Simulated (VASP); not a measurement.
Computed with PBE GGA, VASP's PBE PAW potentials (set 64) (plane waves; VASP).

VASP ran on this input.

INCAR:
```
LWAVE = .FALSE.
NELMIN = 4
DIPOL = 0.5 0.5 0.5
EDIFF = 1E-6
NELM = 100
IDIPOL = 3
LDIPOL = .TRUE.
SIGMA = 0.1
LORBIT = 11   # lm-projected
LCHARG = .FALSE.
GGA = PE
LREAL = .FALSE.   # projection in real space or not
SYSTEM = Na(211) slab
ISMEAR = 1   # Methfessel-Paxton
ALGO = Normal
LASPH = .TRUE.   # aspherical one-centre terms
ENCUT = 400
PREC = Normal
LVHAR = .TRUE.
```

### KPOINTS
```
Regular mesh
0
G
 8 5 1
```

### POSCAR
```
Na(211) slab
1
    3.6277191042     0.0000000000     0.0000000000
    0.0000000000     5.9240410642     0.0000000000
    0.0000000000     0.0000000000    25.0104910219
Na
6
Direct
  0.6165089549   0.7500000000   0.3390394751
  0.0618811316   0.2500000000   0.3939530044
  0.3103119729   0.7500000000   0.4704706056
  0.6896880271   0.2500000000   0.5295293944
  0.9381188684   0.7500000000   0.6060469956
  0.3834910451   0.2500000000   0.6609605249
```

POTCAR, in this order: Na_pv (PBE.64 set). Program: vasp_std. Read from the step before: WAVECAR.

Estimate the energy per atom (σ→0), band gap (on the k-mesh).

| Property | Value |
|---|---|
| energy per atom (σ→0) | -1.208 eV/atom |
| band gap (on the k-mesh) | none (metal, semimetal or under 0.01 eV) |

### OSZICAR
```
       N       E                     dE             d eps       ncg     rms          rms(c)
DAV:   1    -0.724996722209E+01   -0.72500E+01   -0.80812E-06   684   0.238E-02    0.165E-03
DAV:   2    -0.724996664551E+01    0.57658E-06   -0.25270E-06   535   0.962E-03    0.507E-04
DAV:   3    -0.724996660553E+01    0.39980E-07   -0.20083E-07   409   0.323E-03    0.253E-04
DAV:   4    -0.724996660930E+01   -0.37653E-08   -0.44076E-08   406   0.173E-03
   1 F= -.72499666E+01 E0= -.72497580E+01  d E =-.625725E-03
```

The cell is a thin slab with vacuum, built from Na (bcc): (211) face.
